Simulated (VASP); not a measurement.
Given:

```xyz
3
Lattice="0.0000 2.6985 2.6985 2.6985 0.0000 2.6985 2.6985 2.6985 0.0000" Properties=species:S:1:pos:R:3 pbc="T T T"
Si     1.3493     1.3493     1.3493
Si     4.0478     4.0478     4.0478
Ni     0.0000     0.0000     0.0000
```

Level of theory: PBEsol GGA, VASP's PBE PAW potentials (set 64) (plane waves; VASP). Numerical set-up: 480 eV cut-off, 14×14×14 Γ-centred mesh, first-order Methfessel-Paxton smearing of 0.10 eV, potentials Si Ni.

Stress in GPa, positive for a compressed cell; the cube axes lie along x, y and z, and the ions stay on their sites.

| strain | σxx | σyy | σzz |
|---|---|---|---|
| none | -0.34 | -0.34 | -0.34 |
| εxx = +0.5 %, εyy = +0.5 % | -1.94 | -1.94 | -1.71 |
| εxx = -0.5 %, εyy = -0.5 % | 1.34 | 1.34 | 1.09 |
| εxx = +1.0 %, εyy = +1.0 % | -3.49 | -3.49 | -3.03 |
| εxx = -1.0 %, εyy = -1.0 % | 3.12 | 3.12 | 2.58 |
| εxx = -1.5 %, εyy = -1.5 % | 4.96 | 4.96 | 4.18 |
| εxx = -2.0 %, εyy = -2.0 % | 6.84 | 6.84 | 5.88 |

Question: Fit C11 and C12 to these rows, and predict the stress for εxx = -2.5 %, εyy = -2.5 %.

Answer: Least squares on Δσ_i = −C11 ε_i − C12 (ε_j + ε_k) over all components shown gives C11 = 199 GPa and C12 = 150 GPa, and so σxx, σyy, σzz = 8.39, 8.39, 7.15 GPa. The run gave 8.83, 8.83, 7.63 GPa; the difference holds the non-linear terms and numerical noise.

Left out are shears, moved atoms, failed runs and, from the fit, strains over 2.5 %.

The compound is NiSi2 in the fluorite structure. The run is not spin-polarised, so no magnetic state was tried.
